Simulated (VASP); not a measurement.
OSZICAR of a VASP run on InN (wurtzite):

**OSZICAR**
```
       N       E                     dE             d eps       ncg     rms          rms(c)
DAV:   1     0.347591028808E+03    0.34759E+03   -0.18225E+04  2464   0.224E+03
DAV:   2     0.207244350402E+02   -0.32687E+03   -0.31887E+03  2596   0.483E+02
DAV:   3    -0.243025432775E+02   -0.45027E+02   -0.44308E+02  3342   0.184E+02
DAV:   4    -0.258262283171E+02   -0.15237E+01   -0.15185E+01  2962   0.365E+01
DAV:   5    -0.258778891796E+02   -0.51661E-01   -0.51648E-01  3190   0.628E+00    0.139E+01
DAV:   6    -0.213563243618E+02    0.45216E+01   -0.20824E+01  4230   0.592E+01    0.111E+01
DAV:   7    -0.214523621552E+02   -0.96038E-01   -0.22011E+00  2624   0.127E+01    0.329E+00
DAV:   8    -0.214214231942E+02    0.30939E-01   -0.25427E-01  3922   0.519E+00    0.184E+00
DAV:   9    -0.214126419626E+02    0.87812E-02   -0.63135E-02  4116   0.356E+00    0.487E-01
DAV:  10    -0.214098843616E+02    0.27576E-02   -0.13248E-02  3988   0.163E+00    0.160E-01
DAV:  11    -0.214107197939E+02   -0.83543E-03   -0.55855E-03  3750   0.632E-01    0.199E-01
DAV:  12    -0.214104635985E+02    0.25620E-03   -0.88106E-04  3854   0.373E-01    0.456E-02
DAV:  13    -0.214104495955E+02    0.14003E-04   -0.17022E-04  3720   0.942E-02    0.188E-02
DAV:  14    -0.214104516713E+02   -0.20757E-05   -0.78144E-06  2916   0.315E-02    0.702E-03
DAV:  15    -0.214104507478E+02    0.92345E-06   -0.36021E-06  3108   0.240E-02    0.407E-03
DAV:  16    -0.214104507597E+02   -0.11875E-07   -0.46414E-07  2996   0.636E-03
   1 F= -.21410451E+02 E0= -.21410542E+02  d E =-.214105E+02
       N       E                     dE             d eps       ncg     rms          rms(c)
DAV:   1    -0.214107856494E+02   -0.33490E-03   -0.12814E-02  2478   0.949E-01    0.102E-01
DAV:   2    -0.214106178433E+02    0.16781E-03   -0.67488E-04  3830   0.381E-01    0.582E-02
DAV:   3    -0.214105076537E+02    0.11019E-03   -0.12994E-04  3914   0.208E-01    0.147E-02
DAV:   4    -0.214105073265E+02    0.32713E-06   -0.42266E-05  3576   0.595E-02    0.119E-02
DAV:   5    -0.214105072425E+02    0.84057E-07   -0.29997E-06  2904   0.160E-02    0.187E-03
DAV:   6    -0.214105071803E+02    0.62179E-07   -0.50773E-07  2894   0.940E-03
   2 F= -.21410507E+02 E0= -.21410598E+02  d E =-.564206E-04
       N       E                     dE             d eps       ncg     rms          rms(c)
DAV:   1    -0.214105077971E+02   -0.55467E-06   -0.24354E-05  2490   0.412E-02    0.429E-03
DAV:   2    -0.214105074717E+02    0.32543E-06   -0.12280E-06  3704   0.165E-02    0.242E-03
DAV:   3    -0.214105072705E+02    0.20120E-06   -0.21427E-07  2138   0.935E-03    0.646E-04
DAV:   4    -0.214105072818E+02   -0.11311E-07   -0.13109E-07  1370   0.331E-03
   3 F= -.21410507E+02 E0= -.21410598E+02  d E =-.565221E-04
       N       E                     dE             d eps       ncg     rms          rms(c)
DAV:   1    -0.214105086230E+02   -0.13524E-05   -0.10388E-02  2464   0.752E-01    0.425E-02
DAV:   2    -0.214105271473E+02   -0.18524E-04   -0.40871E-04  3948   0.246E-01    0.213E-02
DAV:   3    -0.214105206468E+02    0.65005E-05   -0.76521E-06  3640   0.350E-02    0.118E-02
DAV:   4    -0.214105180140E+02    0.26328E-05   -0.30879E-06  3876   0.323E-02    0.280E-03
DAV:   5    -0.214105180380E+02   -0.23986E-07   -0.92585E-07  2792   0.946E-03
   4 F= -.21410518E+02 E0= -.21410608E+02  d E =-.107562E-04
```

Problem. Which electronic solver shows in the log?

Solution. It is blocked Davidson (ALGO = Normal, or the opening steps of other solvers). The INCAR had ALGO = Normal.

Problem. Can the final energy be trusted as converged?

Solution. The calculation finished and met its thresholds. It stopped with EDIFF = 1E-7, NELM = 100, NSW = 30 and EDIFFG = -0.01 after 4 ionic steps (PBE GGA, plane waves, VASP's PBE PAW potentials (set 64)).

The compound is InN in the wurtzite structure. This run relaxes it. Symmetry was kept, so distortions that lower it aren't found.
